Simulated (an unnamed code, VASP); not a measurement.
# GaSi6As in two plane-wave programs, part 2 of 2

One calculation is typed for both programs; each brings its own data sets. How far apart do they land? The cell is generated by rule, not measured, and may not be a known phase. The cell is taken from a series of runs on this material, whose earlier steps may have relaxed, scaled, displaced or heated it; both programs get it as it stands.

VASP 6.6.1 and the unnamed code.

So far: Set-up; the unnamed code: relaxation of cell and atoms, LDA, pair 1.

## Step 3: VASP: relaxation of cell and atoms, LDA, pair 1

Level of this step: LDA; plane waves and PAW (As, Ga_d, Si); invented cell (VASP).

The same cell, functional (in two slightly different forms), mesh and smearing now go to VASP, with its own data sets.

Lines of VASP's logs that name or quote its potential files are left out.

File INCAR:

```
SYSTEM = GaSi6As
PREC = Accurate
ENCUT = 500
EDIFF = 1E-07
NELM = 120
ISMEAR = 0
SIGMA = 0.1
LREAL = .FALSE.
ALGO = Normal
GGA = PW92
NBANDS = 29
LORBIT = 11
LWAVE = .FALSE.
LCHARG = .FALSE.
ISIF = 3
IBRION = 2
NSW = 80
EDIFFG = -0.005
LASPH = .TRUE.
GGA_COMPAT = .FALSE.
NELMIN = 4
KPAR = 2
```

File POSCAR:

```
GaSi6As
1.0
    2.7319180000      2.7319180000      0.0000000000
   -2.7284960000      2.7284960000      0.0000000000
    0.0000000000      0.0000000000     10.8753660000
As Ga Si
1 1 6
Direct
    0.5000000000      0.0000000000      0.1280742184
    0.0000000000      0.0000000000      0.9916981185
    0.5000000000      0.5000000000      0.2584102457
    0.0000000000      0.5000000000      0.3788736857
    0.0000000000      0.0000000000      0.5017524008
    0.5000000000      0.0000000000      0.6241288799
    0.5000000000      0.5000000000      0.7477756611
    0.0000000000      0.5000000000      0.8692866980
```

File KPOINTS:

```
Automatic mesh
0
Gamma
8 8 4
0 0 0
```

Potentials, in the order of the species: As, Ga_d and Si (LDA family, release 64).

On the command line:

```bash
mpirun -np 2 vasp_std
```

Numbers of over 12 decimals in the logs are rounded to 6 here.

Log:

```text
[banner, memory and clock lines left out]
running    2 mpi-ranks, on    1 nodes
 distrk:  each k-point on    1 cores,    2 groups
 distr:  one band on    1 cores,    1 groups

 POSCAR found type information on POSCAR AsGaSi
 POSCAR found :  3 types and       8 ions
|                                                                             |
|               ----> ADVICE to this user running VASP <----                  |
|                                                                             |
|     You enforced a specific xc type in the INCAR file but a different       |
|     [... a line on the potential file left out ...]
|     I HOPE YOU KNOW WHAT YOU ARE DOING!                                     |
|                                                                             |

 LDA part: xc-table for (Slater(with rela. corr.)+PW92), standard interpolation
 POSCAR, INCAR and KPOINTS ok, starting setup
 FFT: planning ... GRIDC
 FFT: planning ... GRID_SOFT
 FFT: planning ... GRID
 WAVECAR not read
 entering main loop
       N       E                     dE             d eps       ncg     rms          rms(c)
DAV:   1     0.217736174886E+03    0.21774E+03   -0.17133E+04  4469   0.141E+03
DAV:   2    -0.188781953247E+02   -0.23661E+03   -0.22503E+03  4925   0.314E+02
DAV:   3    -0.449317018513E+02   -0.26054E+02   -0.25357E+02  5155   0.934E+01
DAV:   4    -0.459880263229E+02   -0.10563E+01   -0.10506E+01  5743   0.188E+01
DAV:   5    -0.460104429498E+02   -0.22417E-01   -0.22386E-01  5834   0.277E+00    0.930E+00
DAV:   6    -0.451536714062E+02    0.85677E+00   -0.70985E-01  5878   0.614E+00    0.547E+00
DAV:   7    -0.448654043970E+02    0.28827E+00   -0.11652E+00  5379   0.464E+00    0.793E-01
DAV:   8    -0.448570462538E+02    0.83581E-02   -0.15876E-01  5307   0.239E+00    0.616E-01
DAV:   9    -0.448585900923E+02   -0.15438E-02   -0.13564E-02  5216   0.621E-01    0.249E-01
DAV:  10    -0.448575722850E+02    0.10178E-02   -0.37395E-03  5535   0.336E-01    0.585E-02
DAV:  11    -0.448576152231E+02   -0.42938E-04   -0.70771E-04  5537   0.121E-01    0.669E-02
DAV:  12    -0.448576153489E+02   -0.12586E-06   -0.43785E-05  5510   0.331E-02    0.524E-02
DAV:  13    -0.448576179948E+02   -0.26458E-05   -0.61739E-06  5554   0.131E-02    0.245E-02
DAV:  14    -0.448576166090E+02    0.13857E-05   -0.69914E-06  5516   0.114E-02    0.975E-03
DAV:  15    -0.448576164539E+02    0.15513E-06   -0.13323E-06  5274   0.520E-03    0.616E-03
DAV:  16    -0.448576162790E+02    0.17491E-06   -0.55353E-07  5109   0.346E-03    0.274E-03
DAV:  17    -0.448576162595E+02    0.19533E-07   -0.65716E-08  3020   0.141E-03
   1 F= -.44857616E+02 E0= -.44856492E+02  d E =-.448576E+02
[... from here on, the cycles between the ionic steps are left out ...]
   2 F= -.44858316E+02 E0= -.44857189E+02  d E =-.699315E-03
   3 F= -.44858334E+02 E0= -.44857207E+02  d E =-.717752E-03
   4 F= -.44858626E+02 E0= -.44857505E+02  d E =-.291568E-03
   5 F= -.44858627E+02 E0= -.44857507E+02  d E =-.292732E-03
   6 F= -.44858664E+02 E0= -.44857541E+02  d E =-.377219E-04
   7 F= -.44858665E+02 E0= -.44857541E+02  d E =-.381230E-04
   8 F= -.44858677E+02 E0= -.44857556E+02  d E =-.119594E-04
   9 F= -.44858678E+02 E0= -.44857558E+02  d E =-.132266E-04
  10 F= -.44858677E+02 E0= -.44857559E+02  d E =-.125583E-04
  11 F= -.44858678E+02 E0= -.44857559E+02  d E =-.134676E-04
 curvature:  -0.13 expect dE=-0.126E-05 dE for cont linesearch -0.172E-08
 trial: gam= 0.56976 g(F)=  0.381E-05 g(S)=  0.585E-05 ort = 0.528E-06 (trialstep = 0.117E+01)
 search vector abs. value=  0.171E-04
 bond charge predicted
       N       E                     dE             d eps       ncg     rms          rms(c)
DAV:   1    -0.448586888880E+02   -0.10506E-04   -0.12079E-03  5275   0.180E-01    0.165E-02
DAV:   2    -0.448586862660E+02    0.26220E-05   -0.43956E-05  5588   0.540E-02    0.862E-03
DAV:   3    -0.448586841322E+02    0.21338E-05   -0.60815E-06  6622   0.173E-02    0.264E-03
DAV:   4    -0.448586839763E+02    0.15588E-06   -0.85950E-07  5044   0.598E-03    0.102E-03
DAV:   5    -0.448586839606E+02    0.15698E-07   -0.52958E-08  2830   0.201E-03
  12 F= -.44858684E+02 E0= -.44857568E+02  d E =-.562679E-05
 trial-energy change:   -0.000006  1 .order   -0.000005   -0.000012    0.000001
 step:   1.0760(harm=  1.0760)  dis= 0.00050  next Energy=   -44.858684 (dE=-0.536E-05)
 reached required accuracy - stopping structural energy minimisation
```

OUTCAR, selected parts (step 3):

```text
ion  position               nearest neighbor table
   1  0.500  0.000  0.128-   3 2.39   3 2.39   2 2.44   2 2.44
   2  0.000  0.000  0.992-   8 2.34   8 2.34   1 2.44   1 2.44
   3  0.500  0.500  0.258-   4 2.33   4 2.33   1 2.39   1 2.39
   4  0.000  0.500  0.379-   3 2.33   3 2.33   5 2.35   5 2.35
   5  0.000  0.000  0.502-   6 2.35   6 2.35   4 2.35   4 2.35
   6  0.500  0.000  0.624-   5 2.35   5 2.35   7 2.35   7 2.35
   7  0.500  0.500  0.748-   8 2.34   8 2.34   6 2.35   6 2.35
   8  0.000  0.500  0.869-   7 2.34   7 2.34   2 2.34   2 2.34

  LATTYP: Found a simple orthorhombic cell.
 ALAT       =     3.8586760481
 B/A-ratio  =     1.0012541708
 C/A-ratio  =     2.8184190288

 Subroutine GETGRP returns: Found  4 space group operations
 (whereof  4 operations were pure point group operations)

The static configuration has the point symmetry C_2v.

 Found     75 irreducible k-points:

   k-points           NKPTS =     75   k-points in BZ     NKDIM =     75   number of bands    NBANDS=     29

   dimension x,y,z NGX =    28 NGY =   28 NGZ =   80
   dimension x,y,z NGXF=    56 NGYF=   56 NGZF=  160

   ENCUT  =  500.0 eV  36.75 Ry    6.06 a.u.   7.04  7.04 19.83*2*pi/ulx,y,z

   NELECT =      42.0000    total number of electrons

 k-points in reciprocal lattice and weights: Automatic mesh
   0.00000000  0.00000000  0.00000000       0.004
   0.12500000  0.00000000  0.00000000       0.008
   0.25000000  0.00000000  0.00000000       0.008
   0.37500000  0.00000000  0.00000000       0.008
   0.50000000  0.00000000  0.00000000       0.004
   0.00000000  0.12500000  0.00000000       0.008
   0.12500000  0.12500000  0.00000000       0.016
   0.25000000  0.12500000  0.00000000       0.016
   0.37500000  0.12500000  0.00000000       0.016
[...]
0.37500000  0.50000000  0.50000000       0.008
   0.50000000  0.50000000  0.50000000       0.004

 average (electrostatic) potential at core
       1 -52.6105       2 -65.5235       3 -85.9996       4 -85.4111       5 -85.3277
       6 -85.1837       7 -85.0931       8 -84.7396

 E-fermi :   5.8164

 k-point     1 :       0.0000    0.0000    0.0000
  band No.  band energies     occupation
    ...
     17       3.7692      2.00000
     18       3.8807      2.00000
     19       5.4086      2.00000
     20       5.4566      2.00000
     21       5.7680      1.50565
     22       5.9151      0.16283
     23       6.0574      0.00065
     24       6.4348      0.00000
     25       6.8258      0.00000
     26       7.9155      0.00000
    ...

 k-point     2 :       0.1250    0.0000    0.0000
  band No.  band energies     occupation
    ...
     16       3.2465      2.00000
     17       3.5214      2.00000
     18       3.9583      2.00000
     19       4.3715      2.00000
     20       4.9669      2.00000
     21       5.8790      0.37560
     22       6.0427      0.00137
     23       6.6440      0.00000
     24       7.2017      0.00000
     25       7.4180      0.00000
    ...

 k-point     3 :       0.2500    0.0000    0.0000
  band No.  band energies     occupation
    ...
     17       3.4107      2.00000
     18       3.6732      2.00000
     19       3.9724      2.00000
     20       4.1441      2.00000
     21       5.7602      1.57330
     22       6.3273      0.00000
     23       7.0455      0.00000
     24       7.7733      0.00000
     25       8.3633      0.00000
     26       8.7388      0.00000
    ...

  Total        0.0018856      0.0018856      0.0030868     -0.0035020      0.0000000      0.0000000
  in kB        0.0186104      0.0186104      0.0304653     -0.0345634      0.0000000      0.0000000
  external PRESSURE =       0.0225620 kB  Pullay stress =       0.0000000 kB

  energy-cutoff  :      500.00
  volume of cell :      162.34
      direct lattice vectors                 reciprocal lattice vectors
     2.726757401  2.726757401  0.000000000     0.183367981  0.183367981  0.000000000
    -2.732397999  2.732397999  0.000000000    -0.182989447  0.182989447  0.000000000
     0.000000000  0.000000000 10.894129399     0.000000000  0.000000000  0.091792558

 POSITION                                       TOTAL-FORCE (eV/Angst)
 -----------------------------------------------------------------------------------
      1.36338      1.36338      1.39466         0.000000     -0.000000     -0.001029
     -2.73240      2.73240     10.79480         0.000000     -0.000000      0.000977
     -0.00282      2.72958      2.81047         0.000000     -0.000000     -0.000300
     -1.36620      1.36620      4.13068         0.000000     -0.000000      0.000272
     -0.00000      0.00000      5.46778         0.000000     -0.000000      0.000712
      1.36338      1.36338      6.80541        -0.000000      0.000000     -0.001317
     -0.00282      2.72958      8.14514         0.000000     -0.000000      0.001236
     -1.36620      1.36620      9.47464         0.000000     -0.000000     -0.000551
 -----------------------------------------------------------------------------------
    total drift:                               -0.000000      0.000000      0.000281

  FREE ENERGIE OF THE ION-ELECTRON SYSTEM (eV)
  ---------------------------------------------------
  free  energy   TOTEN  =       -44.8586839606 eV

  energy  without entropy=      -44.8564525850  energy(sigma->0) =      -44.85756827

 reached required accuracy - stopping structural energy minimisation

 total charge
# of ion       s       p       d       tot
------------------------------------------
    1        1.218   1.598   0.043   2.859
    2        0.926   0.916   9.984  11.826
    3        0.766   0.892   0.000   1.657
    4        0.760   0.956   0.000   1.716
    5        0.760   0.947   0.000   1.707
    6        0.761   0.946   0.000   1.707
    7        0.759   0.943   0.000   1.701
    8        0.765   0.963   0.000   1.728
--------------------------------------------------
tot          6.715   8.161  10.027  24.903

[... 3 further parts left out ...]
```

## Step 4: Side by side

Known differences besides the potentials themselves: the data sets hold 52 valence electrons in the unnamed code (on its default PAW (the set named soft_2) files) and 42 in VASP; the cutoff is 420 eV in the unnamed code and 500 eV in VASP; VASP's log shows a relativistic correction to its local exchange, the unnamed code's none; the unnamed code adds a Pulay correction to the stress that steers its cell, VASP none. Total energies have different zeros and are not compared.

The two programs side by side:

```csv
quantity,unnamed code,VASP,difference
volume (Å³),162.17,162.34,-0.10 %
"edge a after relaxation, in the typed setting (Å)",3.855,3.856,-0.03 %
"edge b after relaxation, in the typed setting (Å)",3.863,3.864,-0.03 %
"edge c after relaxation, in the typed setting (Å)",10.889,10.894,-0.05 %
```

## Step 5: VASP: relaxation of cell and atoms, LDA, pair 2

The relaxed volume is the usual yardstick between codes: in a stiff, nearly cubic crystal its relative difference is about their pressure difference at one cell divided by the bulk modulus.

INCAR: that of step 3 with these lines changed.

```diff
@@ -5,4 +5,4 @@
 NELM = 120
-ISMEAR = 0
-SIGMA = 0.1
+ISMEAR = 1
+SIGMA = 0.15
 LREAL = .FALSE.
```

File POSCAR:

```
GaSi6As
1.0
    2.7260670000      2.7260670000      0.0000000000
   -2.7315800000      2.7315800000      0.0000000000
    0.0000000000      0.0000000000     10.8889340000
As Ga Si
1 1 6
Direct
    0.5000000000      0.0000001830      0.1279780923
    0.0000000000      0.0000001830      0.9910864553
    0.5000000000      0.5000001830      0.2577105344
    0.0000000000      0.5000001830      0.3790048686
    0.0000000000      0.0000001830      0.5018418699
    0.5000000000      0.0000001830      0.6247089936
    0.5000000000      0.5000001830      0.7477927591
    0.0000000000      0.5000001830      0.8698763350
```

KPOINTS is that of step 3.

On the command line:

```bash
mpirun -np 2 vasp_std
```

Log:

```text
[banner, memory and clock lines left out]
running    2 mpi-ranks, on    1 nodes
[...]
[... a notice as in an earlier step ...]

 LDA part: xc-table for (Slater(with rela. corr.)+PW92), standard interpolation
 POSCAR, INCAR and KPOINTS ok, starting setup
[...]
entering main loop
       N       E                     dE             d eps       ncg     rms          rms(c)
DAV:   1     0.218872156112E+03    0.21887E+03   -0.17141E+04  4443   0.142E+03
DAV:   2    -0.180834662560E+02   -0.23696E+03   -0.22567E+03  4786   0.315E+02
DAV:   3    -0.449228663626E+02   -0.26839E+02   -0.25957E+02  5250   0.940E+01
DAV:   4    -0.459877589546E+02   -0.10649E+01   -0.10588E+01  5702   0.187E+01
[...]
DAV:  15    -0.448570693489E+02    0.47233E-06   -0.20789E-06  5056   0.660E-03    0.667E-03
DAV:  16    -0.448570691130E+02    0.23594E-06   -0.80106E-07  5422   0.405E-03    0.300E-03
DAV:  17    -0.448570690882E+02    0.24726E-07   -0.10370E-07  3018   0.173E-03
   1 F= -.44857069E+02 E0= -.44857516E+02  d E =-.448571E+02
[... from here on, the cycles between the ionic steps are left out ...]
   2 F= -.44857160E+02 E0= -.44857592E+02  d E =-.914082E-04
   3 F= -.44857167E+02 E0= -.44857602E+02  d E =-.979331E-04
   4 F= -.44857167E+02 E0= -.44857601E+02  d E =-.979011E-04
   5 F= -.44857192E+02 E0= -.44857621E+02  d E =-.252322E-04
   6 F= -.44857196E+02 E0= -.44857623E+02  d E =-.287541E-04
   7 F= -.44857196E+02 E0= -.44857623E+02  d E =-.289079E-04
   8 F= -.44857204E+02 E0= -.44857633E+02  d E =-.849217E-05
 trial-energy change:   -0.000008  1 .order   -0.000009   -0.000013   -0.000004
 step:   1.5463(harm=  1.5463)  dis= 0.00073  next Energy=   -44.857205 (dE=-0.948E-05)
 reached required accuracy - stopping structural energy minimisation
```

OUTCAR, selected parts (step 5):

```text
  Total        0.0049305      0.0049305      0.0048749      0.0026357      0.0000000      0.0000000
  in kB        0.0486628      0.0486628      0.0481141      0.0260144      0.0000000      0.0000000
  external PRESSURE =       0.0484799 kB  Pullay stress =       0.0000000 kB

 POSITION                                       TOTAL-FORCE (eV/Angst)
 -----------------------------------------------------------------------------------
      1.36324      1.36324      1.39375         0.000000      0.000000      0.000051
     -0.00000      0.00000     10.79223         0.000000      0.000000     -0.000146
     -0.00327      2.72976      2.80928         0.000000      0.000000     -0.001485
     -1.36651      1.36651      4.12956         0.000000      0.000000      0.003150
     -0.00000      0.00000      5.46672         0.000000      0.000000      0.003241
      1.36324      1.36324      6.80484         0.000000      0.000000      0.002428
     -0.00327      2.72976      8.14490         0.000000      0.000000     -0.004316
     -1.36651      1.36651      9.47456         0.000000      0.000000     -0.002924
 -----------------------------------------------------------------------------------
    total drift:                                0.000434     -0.000434      0.000298

  FREE ENERGIE OF THE ION-ELECTRON SYSTEM (eV)
  ---------------------------------------------------
  free  energy   TOTEN  =       -44.8572043894 eV

  energy  without entropy=      -44.8584891029  energy(sigma->0) =      -44.85763263

[... 2 parts as in an earlier step ...]

[... 2 further parts left out ...]
[key lines of the parts left out:]
E-fermi :   5.8088
```

## Step 6: unnamed code: relaxation of cell and atoms, LDA, pair 2

The same cell, functional (in two slightly different forms), mesh and smearing now go to the unnamed code, which takes its cutoff from its data sets.

The cell is taken from a series of runs on this material, whose earlier steps may have relaxed, scaled, displaced or heated it; both programs get it as it stands.

File input.yaml:

```yaml
crystal:
  lattice:
    - [2.7260669132, 2.7260669132, 0.0]
    - [-2.7315801761, 2.7315801761, 0.0]
    - [0.0, 0.0, 10.8889336275]
  atoms:
    - { symbol: As, position: [0.5, 1.0, 0.1279781351] }
    - { symbol: Ga, position: [0.0, 0.0, -0.0089135254] }
    - { symbol: Si, position: [0.5, 0.5, 0.2577105318] }
    - { symbol: Si, position: [0.0, 0.5, 0.3790048928] }
    - { symbol: Si, position: [0.0, 0.0, 0.5018418737] }
    - { symbol: Si, position: [0.5, 1.0, 0.6247089842] }
    - { symbol: Si, position: [0.5, 0.5, 0.7477927407] }
    - { symbol: Si, position: [0.0, 0.5, 0.869876367] }
kpoints:
  mp_grid: { grid: [8, 8, 4] }
hamiltonian:
  xc: lda
scf:
  occupations: { method: methfessel_paxton, width: 0.15 }
output:
  forces: true
  stress: true
  eigenvalues: true
relax:
  adjacent_minimum: "off"
  f_tol: 0.001
  max_steps: 60
  cell: { stress_tol: 0.01 }
```

On the command line:

```bash
dft run input.yaml --threads 8 --pin off --max-ram 14336MiB --backend cpu --events-out ev --progress --plain --runs-dir out
```

Log:

```text
[...]
Crystal: 8 atoms, lattice volume = 162.168 Å³
Basis set: ecut = 420 eV, 3205 PW (Γ)
Bands: 34, of which v1, the nominal top of the filled ones, is band 26 counted from 1 (25 counted from 0)
Symmetry: 4 space group operations
[...]
k-points: 75 of 256 (time reversal used)
[...]
- [-2.732142, 2.732142, 0]
    - [0, 0, 10.888195]
  atoms:
    - { symbol: As, position: [0.500000, 1.000000, 0.127945] }
    - { symbol: Ga, position: [0, 0, -0.00903704] }
    - { symbol: Si, position: [0.5, 0.500000, 0.257678] }
    - { symbol: Si, position: [0, 0.5, 0.379008] }
    - { symbol: Si, position: [0, 0, 0.501864] }
    - { symbol: Si, position: [0.500000, 1.000000, 0.624756] }
    - { symbol: Si, position: [0.5, 0.500000, 0.747819] }
    - { symbol: Si, position: [0, 0.5, 0.869966] }
[key lines of the parts left out:]
SCF converged after 7 iterations
Free energy (F): -12132.668813 eV
Fermi energy:    7.153771 eV
P = ⅓ Tr σ = -0.0001 GPa (-0.001 kbar)
```

It took 24 s on 8 threads of Arm Neoverse V1, shared host; peak memory 0.8 GiB.

## Step 7: Differences

What differs besides the data sets and the points named for the pairs above, as far as they apply: the data sets hold 52 valence electrons in the unnamed code (on its default PAW (the set named soft_2) files) and 42 in VASP. Total energies have different zeros and are not compared.

The two programs side by side:

```csv
quantity,unnamed code,VASP,difference
volume (Å³),162.19,162.33,-0.09 %
"edge a after relaxation, in the typed setting (Å)",3.855,3.856,-0.02 %
"edge b after relaxation, in the typed setting (Å)",3.864,3.865,-0.03 %
"edge c after relaxation, in the typed setting (Å)",10.888,10.892,-0.04 %
```

## Step 8: Summary of results

```yaml
difference_in_volume_relaxation_of_cell_and_atoms_lda_pair_1: -0.10 %
difference_in_volume_relaxation_of_cell_and_atoms_lda_pair_2: -0.087 %
```

The difference in volume is -0.10 % (relaxation of cell and atoms, LDA, pair 1), within the 1.2 % picked in this series as the mark of a large difference, as far as the stopping tolerances let one tell. The data sets hold unlike numbers of valence electrons (52 in the unnamed code and 42 in VASP), so part of the differences may come from the potentials. 1 further pair of this series is not shown here. How closely two codes agree says nothing of how well the functional describes the real material.

[Lines on the potential files, build, host, timing and source positions are cut from VASP's logs without a mark.]

[Logs are printed without paths, hosts, clocks, repeated set-up lines and the standing remarks that a program may print on its own settings, such as how far it seeks lower states.]

[Hosts, paths, dates, database ids (printed as entryN), source tags and the programs' standing remarks are cut or masked in the printed files.]

[VASP runs that did not converge can be left out without a line of their own.]
